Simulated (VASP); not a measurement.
All values below come from PBE GGA, VASP's PBE PAW potentials (set 64) (plane waves; VASP 6.6.1).

A VASP calculation is set up with these files.

KPOINTS:
```
Automatic mesh
0
Gamma
3 5 1
0 0 0
```

**INCAR**
```
# general
SYSTEM =MgTe(100) slab
PREC   =Normal
ENCUT  =400
LREAL  =.FALSE.
LASPH  =.TRUE.

# electronic loop
EDIFF  =1E-5
NELM   =100
NELMIN =4
ALGO   =Normal
LMAXMIX=4

# smearing
ISMEAR =0
SIGMA  =0.05

# functional
GGA    =PE

# ions
IBRION =2
NSW    =50
ISIF   =2
EDIFFG =-0.03

# output
LWAVE  =.TRUE.
LCHARG =.FALSE.

# other
LDIPOL =.TRUE.
IDIPOL =3
DIPOL  =0.5 0.5 0.5
```

File POSCAR:
```
MgTe(100) slab
1
    7.4946170151     0.0000000000     0.0000000000
    0.0000000000     4.6093365826     0.0000000000
    0.0000000000     0.0000000000    27.1710230743
Mg Te
6 6
Direct
  0.0000000000   0.0000000000   0.6714000000
  0.5000000000   0.5000000000   0.6224280000
  0.0000000000   0.5000000000   0.5244860000
  0.5000000000   0.0000000000   0.4755140000
  1.0000000000   0.0000000000   0.3775720000
  0.5000000000   0.5000000000   0.3286000000
  0.3760000000   0.0000000000   0.6714000000
  0.8760000000   0.5000000000   0.6224280000
  0.3760000000   0.5000000000   0.5244860000
  0.8760000000   0.0000000000   0.4755140000
  0.3760000000   0.0000000000   0.3775720000
  0.8760000000   0.5000000000   0.3286000000
```

POTCAR, in this order: Mg Te (PBE.64 set). Program: vasp_std.

Output of the run:

File OUTCAR:
```
 ion  position               nearest neighbor table
   1  0.000  0.000  0.671-   7 2.82   8 2.82   8 2.82
   2  0.500  0.500  0.622-   8 2.82   9 2.82   7 2.82   7 2.82
   3  0.000  0.500  0.524-   9 2.82   8 2.82  10 2.82  10 2.82
   4  0.500  0.000  0.476-  10 2.82  11 2.82   9 2.82   9 2.82
   5  0.000  0.000  0.378-  11 2.82  10 2.82  12 2.82  12 2.82
   6  0.500  0.500  0.329-  12 2.82  11 2.82  11 2.82
   7  0.376  0.000  0.671-   1 2.82   2 2.82   2 2.82
   8  0.876  0.500  0.622-   2 2.82   3 2.82   1 2.82   1 2.82
   9  0.376  0.500  0.524-   3 2.82   2 2.82   4 2.82   4 2.82
  10  0.876  0.000  0.476-   4 2.82   5 2.82   3 2.82   3 2.82
  11  0.376  0.000  0.378-   5 2.82   4 2.82   6 2.82   6 2.82
  12  0.876  0.500  0.329-   6 2.82   5 2.82   5 2.82
  LATTYP: Found a simple orthorhombic cell.
 ALAT       =     4.6093365826
 B/A-ratio  =     1.6259643619
 C/A-ratio  =     5.8947795604
 Subroutine PRICEL returns:
 Original cell was already a primitive cell.
 Subroutine GETGRP returns: Found  4 space group operations
The static configuration has the point symmetry C_1h.
 The point group associated with its full space group is C_2v.
The dynamic configuration has the point symmetry C_1h.
 Subroutine INISYM returns: Found  4 space group operations
 Subroutine IBZKPT returns following result:
 Found      6 irreducible k-points:

 Following reciprocal coordinates:
            Coordinates               Weight
  0.000000  0.000000  0.000000      1.000000
  0.333333  0.000000  0.000000      2.000000
  0.000000  0.200000  0.000000      2.000000
  0.333333  0.200000  0.000000      4.000000
  0.000000  0.400000  0.000000      2.000000
  0.333333  0.400000  0.000000      4.000000
   k-points           NKPTS =      6   k-points in BZ     NKDIM =      6   number of bands    NBANDS=     31
   number of dos      NEDOS =    301   number of ions     NIONS =     12
   total plane-waves  NPLWV = 134400
   dimension x,y,z NGX =    40 NGY =   24 NGZ =  140
   dimension x,y,z NGXF=    80 NGYF=   48 NGZF=  280
   ions per type =               6   6
   PREC   = normal    normal or accurate (medium, high low for compatibility)
   ISTART =      0    job   : 0-new  1-cont  2-samecut
   ICHARG =      2    charge: 1-file 2-atom 10-const
   ISPIN  =      1    spin polarized calculation?
   LNONCOLLINEAR =      F non collinear calculations
   LSORBIT =      F    spin-orbit coupling
   INIWAV =      1    electr: 0-lowe 1-rand  2-diag
   ENCUT  =  400.0 eV  29.40 Ry    5.42 a.u.  12.22  7.52 44.31*2*pi/ulx,y,z
   NELM   =    100;   NELMIN=  4; NELMDL= -5     # of ELM steps
   EDIFF  = 0.1E-04   stopping-criterion for ELM
   LREAL  =      F    real-space projection
   NLSPLINE    = F    spline interpolate recip. space projectors
   LMAXMIX     =    4 max onsite mixed and CHGCAR
   VOSKOWN=      0    Vosko Wilk Nusair interpolation
   EDIFFG = -.3E-01   stopping-criterion for IOM
   NSW    =     50    number of steps for IOM
   NBLOCK =      1;   KBLOCK =     50    inner block; outer block
   IBRION =      2    ionic relax: 0-MD 1-quasi-New 2-CG
   NFREE  =      1    steps in history (QN), initial steepest desc. (CG)
   ISIF   =      2    stress and relaxation
   ISYM   =      2    0-nonsym 1-usesym 2-fastsym
   TEIN   =    0.0    initial temperature
   TEBEG  =    0.0;   TEEND  =   0.0 temperature during run
   SMASS  =  -3.00    Nose mass-parameter (am)
   PSTRESS=    0.0 pullay stress
   NELECT =      48.0000    total number of electrons
   EFERMI =   0.00;   METHOD = LEGACY
   ISMEAR =     0;   SIGMA  =   0.05  broadening in eV -4-tet -1-fermi 0-gaus
   IALGO  =     38    algorithm
   LDIAG  =      T    sub-space diagonalisation (order eigenvalues)
   IMIX   =      4    mixing-type and parameters
     AMIX     =   0.40;   BMIX     =  1.00
     AMIX_MAG =   1.60;   BMIX_MAG =  1.00
     AMIN     =   0.10
...
```

File OSZICAR:
```
...
DAV:   2    -0.371271980518E+02   -0.69277E-02   -0.80438E-02   442   0.107E+00    0.214E-01
DAV:   3    -0.371270012351E+02    0.19682E-03   -0.18148E-03   456   0.196E-01    0.182E-01
DAV:   4    -0.371269484688E+02    0.52766E-04   -0.32798E-04   456   0.767E-02    0.916E-02
DAV:   5    -0.371269829422E+02   -0.34473E-04   -0.30182E-04   442   0.700E-02    0.192E-02
DAV:   6    -0.371270132391E+02   -0.30297E-04   -0.72133E-05   393   0.324E-02    0.365E-02
DAV:   7    -0.371270219289E+02   -0.86898E-05   -0.44482E-06   291   0.992E-03
   9 F= -.37127022E+02 E0= -.37127022E+02  d E =-.235134E-01
       N       E                     dE             d eps       ncg     rms          rms(c)
DAV:   1    -0.371285081025E+02   -0.14949E-02   -0.12500E+00   372   0.435E+00    0.565E-01
DAV:   2    -0.371341415365E+02   -0.56334E-02   -0.65450E-02   442   0.962E-01    0.182E-01
DAV:   3    -0.371339734404E+02    0.16810E-03   -0.14772E-03   456   0.178E-01    0.157E-01
DAV:   4    -0.371339285783E+02    0.44862E-04   -0.27444E-04   456   0.699E-02    0.778E-02
DAV:   5    -0.371339564595E+02   -0.27881E-04   -0.23134E-04   442   0.614E-02    0.164E-02
DAV:   6    -0.371339833745E+02   -0.26915E-04   -0.57954E-05   400   0.293E-02    0.319E-02
DAV:   7    -0.371339889134E+02   -0.55389E-05   -0.39933E-06   270   0.914E-03
  10 F= -.37133989E+02 E0= -.37133989E+02  d E =-.304804E-01
       N       E                     dE             d eps       ncg     rms          rms(c)
DAV:   1    -0.371474753976E+02   -0.13492E-01   -0.93373E-01   372   0.388E+00    0.463E-01
DAV:   2    -0.371520315564E+02   -0.45562E-02   -0.46910E-02   442   0.824E-01    0.176E-01
DAV:   3    -0.371520907051E+02   -0.59149E-04   -0.91017E-04   442   0.146E-01    0.150E-01
DAV:   4    -0.371521865015E+02   -0.95796E-04   -0.22315E-04   435   0.670E-02    0.705E-02
DAV:   5    -0.371522622568E+02   -0.75755E-04   -0.14189E-04   421   0.478E-02    0.176E-02
DAV:   6    -0.371522778340E+02   -0.15577E-04   -0.16478E-05   307   0.184E-02    0.171E-02
DAV:   7    -0.371522881819E+02   -0.10348E-04   -0.60818E-06   263   0.974E-03    0.962E-03
DAV:   8    -0.371523021311E+02   -0.13949E-04   -0.24805E-06   256   0.671E-03    0.228E-03
DAV:   9    -0.371523093382E+02   -0.72070E-05   -0.13624E-06   270   0.441E-03
  11 F= -.37152309E+02 E0= -.37152309E+02  d E =-.183204E-01
       N       E                     dE             d eps       ncg     rms          rms(c)
DAV:   1    -0.371511834154E+02    0.11187E-02   -0.31630E+00   372   0.715E+00    0.857E-01
DAV:   2    -0.371666479959E+02   -0.15465E-01   -0.15958E-01   442   0.152E+00    0.340E-01
DAV:   3    -0.371668201890E+02   -0.17219E-03   -0.30917E-03   450   0.269E-01    0.288E-01
DAV:   4    -0.371671125665E+02   -0.29238E-03   -0.79393E-04   428   0.126E-01    0.133E-01
DAV:   5    -0.371673296926E+02   -0.21713E-03   -0.49260E-04   421   0.887E-02    0.340E-02
DAV:   6    -0.371673530569E+02   -0.23364E-04   -0.58570E-05   421   0.325E-02    0.416E-02
DAV:   7    -0.371673632396E+02   -0.10183E-04   -0.99895E-06   256   0.126E-02    0.212E-02
DAV:   8    -0.371673910716E+02   -0.27832E-04   -0.11028E-05   264   0.151E-02    0.274E-03
DAV:   9    -0.371674005776E+02   -0.95061E-05   -0.46310E-06   277   0.806E-03
  12 F= -.37167401E+02 E0= -.37167401E+02  d E =-.334117E-01
       N       E                     dE             d eps       ncg     rms          rms(c)
DAV:   1    -0.371728900794E+02   -0.54990E-02   -0.21948E+00   372   0.577E+00    0.731E-01
DAV:   2    -0.371832763568E+02   -0.10386E-01   -0.11562E-01   456   0.127E+00    0.252E-01
DAV:   3    -0.371830761473E+02    0.20021E-03   -0.22243E-03   442   0.225E-01    0.219E-01
DAV:   4    -0.371830218492E+02    0.54298E-04   -0.38535E-04   442   0.871E-02    0.118E-01
DAV:   5    -0.371830608349E+02   -0.38986E-04   -0.41572E-04   435   0.854E-02    0.214E-02
DAV:   6    -0.371830752279E+02   -0.14393E-04   -0.92274E-05   407   0.354E-02    0.373E-02
DAV:   7    -0.371830805602E+02   -0.53323E-05   -0.44049E-06   235   0.104E-02
  13 F= -.37183081E+02 E0= -.37183081E+02  d E =-.156800E-01
       N       E                     dE             d eps       ncg     rms          rms(c)
DAV:   1    -0.371803807267E+02    0.26945E-02   -0.13988E+00   372   0.461E+00    0.591E-01
DAV:   2    -0.371870039072E+02   -0.66232E-02   -0.73649E-02   456   0.102E+00    0.194E-01
DAV:   3    -0.371868752922E+02    0.12861E-03   -0.14118E-03   442   0.179E-01    0.170E-01
DAV:   4    -0.371868426600E+02    0.32632E-04   -0.25267E-04   442   0.705E-02    0.902E-02
DAV:   5    -0.371868687671E+02   -0.26107E-04   -0.25108E-04   442   0.664E-02    0.158E-02
DAV:   6    -0.371868800145E+02   -0.11247E-04   -0.57764E-05   393   0.283E-02    0.300E-02
DAV:   7    -0.371868838269E+02   -0.38124E-05   -0.27389E-06   214   0.816E-03
  14 F= -.37186884E+02 E0= -.37186884E+02  d E =-.194832E-01
       N       E                     dE             d eps       ncg     rms          rms(c)
DAV:   1    -0.371864016117E+02    0.47840E-03   -0.84858E-01   372   0.371E+00    0.515E-01
DAV:   2    -0.371905362929E+02   -0.41347E-02   -0.43061E-02   456   0.807E-01    0.179E-01
DAV:   3    -0.371905635819E+02   -0.27289E-04   -0.84369E-04   435   0.142E-01    0.148E-01
DAV:   4    -0.371906428444E+02   -0.79262E-04   -0.20171E-04   435   0.638E-02    0.661E-02
DAV:   5    -0.371907080861E+02   -0.65242E-04   -0.12794E-04   407   0.456E-02    0.162E-02
DAV:   6    -0.371907167763E+02   -0.86901E-05   -0.21042E-05   339   0.187E-02
  15 F= -.37190717E+02 E0= -.37190717E+02  d E =-.383295E-02
       N       E                     dE             d eps       ncg     rms          rms(c)
DAV:   1    -0.371907305535E+02   -0.22467E-04   -0.10649E-02   372   0.416E-01    0.435E-02
DAV:   2    -0.371907838405E+02   -0.53287E-04   -0.53711E-04   456   0.899E-02    0.305E-02
DAV:   3    -0.371907848082E+02   -0.96765E-06   -0.83859E-06   242   0.157E-02    0.243E-02
DAV:   4    -0.371907891911E+02   -0.43829E-05   -0.93327E-06   256   0.135E-02
  16 F= -.37190789E+02 E0= -.37190789E+02  d E =-.390536E-02
       N       E                     dE             d eps       ncg     rms          rms(c)
DAV:   1    -0.371923491133E+02   -0.15643E-02   -0.15844E-01   372   0.167E+00    0.207E-01
DAV:   2    -0.371931391607E+02   -0.79005E-03   -0.77490E-03   449   0.343E-01    0.789E-02
DAV:   3    -0.371931698304E+02   -0.30670E-04   -0.16950E-04   435   0.629E-02    0.639E-02
DAV:   4    -0.371932062016E+02   -0.36371E-04   -0.62205E-05   421   0.340E-02    0.287E-02
DAV:   5    -0.371932237515E+02   -0.17550E-04   -0.33838E-05   377   0.230E-02    0.943E-03
DAV:   6    -0.371932276765E+02   -0.39250E-05   -0.26551E-06   270   0.755E-03
  17 F= -.37193228E+02 E0= -.37193228E+02  d E =-.243849E-02
       N       E                     dE             d eps       ncg     rms          rms(c)
DAV:   1    -0.371932973991E+02   -0.73648E-04   -0.17766E-02   372   0.558E-01    0.719E-02
DAV:   2    -0.371933893338E+02   -0.91935E-04   -0.87829E-04   449   0.115E-01    0.248E-02
DAV:   3    -0.371933944118E+02   -0.50781E-05   -0.17751E-05   339   0.213E-02    0.194E-02
DAV:   4    -0.371934026032E+02   -0.81914E-05   -0.13877E-05   263   0.156E-02
  18 F= -.37193403E+02 E0= -.37193403E+02  d E =-.261341E-02
       N       E                     dE             d eps       ncg     rms          rms(c)
DAV:   1    -0.371939737800E+02   -0.57937E-03   -0.17466E-01   372   0.160E+00    0.206E-01
DAV:   2    -0.371947833010E+02   -0.80952E-03   -0.86923E-03   456   0.337E-01    0.884E-02
DAV:   3    -0.371947722890E+02    0.11012E-04   -0.17812E-04   449   0.635E-02    0.764E-02
DAV:   4    -0.371947700765E+02    0.22125E-05   -0.79955E-05   395   0.395E-02
  19 F= -.37194770E+02 E0= -.37194770E+02  d E =-.136747E-02
```

**OUTCAR**
```
------------------------ aborting loop because EDIFF is reached ----------------------------------------
  FORCE on cell =-STRESS in cart. coord.  units (eV):
  Direction    XX          YY          ZZ          XY          YZ          ZX
  --------------------------------------------------------------------------------------
  Total       -0.3818411     -0.8698807      0.0627833      0.0000000      0.0000000      0.0000000
  in kB       -0.6517775     -1.4848289      0.1071669      0.0000000      0.0000000      0.0000000
  external PRESSURE =      -0.6764799 kB  Pullay stress =       0.0000000 kB
  volume of cell :      938.63
      direct lattice vectors                 reciprocal lattice vectors
     7.494617015  0.000000000  0.000000000     0.133429100  0.000000000  0.000000000
     0.000000000  4.609336583  0.000000000     0.000000000  0.216950961  0.000000000
     0.000000000  0.000000000 27.171023074     0.000000000  0.000000000  0.036803914
 POSITION                                       TOTAL-FORCE (eV/Angst)
 -----------------------------------------------------------------------------------
      0.38302      0.00000     17.54497         0.019616      0.000000     -0.002903
      3.58972      2.30467     17.04726        -0.003634      0.000000      0.004051
      7.37317      2.30467     14.16375         0.001058      0.000000      0.011444
      3.62586      0.00000     13.00727         0.001058      0.000000     -0.011444
      7.33703      0.00000     10.12376        -0.003634      0.000000     -0.004051
      4.13032      2.30467      9.62605         0.019616      0.000000      0.002903
      2.90470      0.00000     18.46536         0.000852      0.000000      0.015835
      6.48580      2.30467     16.86118        -0.017838      0.000000     -0.011737
      2.70675      2.30467     14.32135        -0.000053      0.000000      0.015254
      6.45406      0.00000     12.84967        -0.000053      0.000000     -0.015254
      2.73849      0.00000     10.30984        -0.017838      0.000000      0.011737
      6.65201      2.30467      8.70567         0.000852      0.000000     -0.015835
 -----------------------------------------------------------------------------------
    total drift:                               -0.002124      0.000000     -0.000000
  FREE ENERGIE OF THE ION-ELECTRON SYSTEM (eV)
  ---------------------------------------------------
  free  energy   TOTEN  =       -37.1947700765 eV

  energy  without entropy=      -37.1947700765  energy(sigma->0) =      -37.19477008

 reached required accuracy - stopping structural energy minimisation
```
(Selected blocks of OUTCAR.)

CONTCAR:
```
MgTe(100) slab
   1.00000000000000
     7.4946170151000002    0.0000000000000000    0.0000000000000000
     0.0000000000000000    4.6093365826000001    0.0000000000000000
     0.0000000000000000    0.0000000000000000   27.1710230742999990
  Mg              Te
     6     6
Direct
     0.0511054283059076    0.0000000000000000    0.6457236945513495
     0.4789736032742012    0.5000000000000000    0.6274058602622968
     0.9837953568553600    0.5000000000000000    0.5212814910352983
     0.4837953568553601    0.0000000000000000    0.4787185089647015
     0.9789736032742016    0.0000000000000000    0.3725941397377032
     0.5511054283059077    0.5000000000000000    0.3542763054486505
     0.3875720496582294    0.0000000000000000    0.6795974237912128
     0.8653941141570717    0.5000000000000000    0.6205575656846777
     0.3611594477492228    0.5000000000000000    0.5270817959272656
     0.8611594477492228    0.0000000000000000    0.4729182040727346
     0.3653941141570717    0.0000000000000000    0.3794424343153223
     0.8875720496582297    0.5000000000000000    0.3204025762087874
```

**OUTCAR**
```
 val. band max:       -2.4371206812   @ k =   0.0000   0.0000   0.0000

 cond. band min:      -0.0164344044   @ k =   0.0000   0.0000   0.0000


 Fermi energy:        -2.2076573880

 k-point     1 :       0.0000    0.0000    0.0000
  band No.  band energies     occupation
      1     -12.5895      2.00000
      2     -12.3778      2.00000
      3     -12.1511      2.00000
      4     -12.0136      2.00000
      5     -11.5833      2.00000
      6     -11.5656      2.00000
      7      -5.6289      2.00000
      8      -5.1787      2.00000
      9      -5.0320      2.00000
     10      -4.6996      2.00000
     11      -4.5074      2.00000
     12      -3.9415      2.00000
     13      -3.6934      2.00000
     14      -3.6555      2.00000
     15      -3.3993      2.00000
     16      -3.1789      2.00000
     17      -3.1028      2.00000
     18      -2.8492      2.00000
     19      -2.7674      2.00000
     20      -2.7602      2.00000
     21      -2.6120      2.00000
     22      -2.5656      2.00000
     23      -2.5083      2.00000
     24      -2.4371      2.00000
     25      -0.0164      0.00000
     26       0.4268      0.00000
     27       0.6931      0.00000
     28       0.9926      0.00000
     29       0.9938      0.00000
     30       1.3614      0.00000
     31       1.7684      0.00000

 k-point     2 :       0.3333    0.0000    0.0000
  band No.  band energies     occupation
      1     -12.4826      2.00000
      2     -12.3466      2.00000
      3     -12.1532      2.00000
      4     -12.1216      2.00000
      5     -11.6211      2.00000
      6     -11.6064      2.00000
      7      -5.3628      2.00000
      8      -5.2499      2.00000
      9      -5.0733      2.00000
     10      -4.7091      2.00000
     11      -4.1114      2.00000
     12      -3.8110      2.00000
     13      -3.7322      2.00000
     14      -3.5278      2.00000
     15      -3.5189      2.00000
     16      -3.3478      2.00000
     17      -3.0667      2.00000
...
```

Unless said otherwise, spin-orbit coupling is left out, though it shifts the bands of the heavy elements here.

The cell is a thin slab with vacuum, built from MgTe (wurtzite): (100) face.
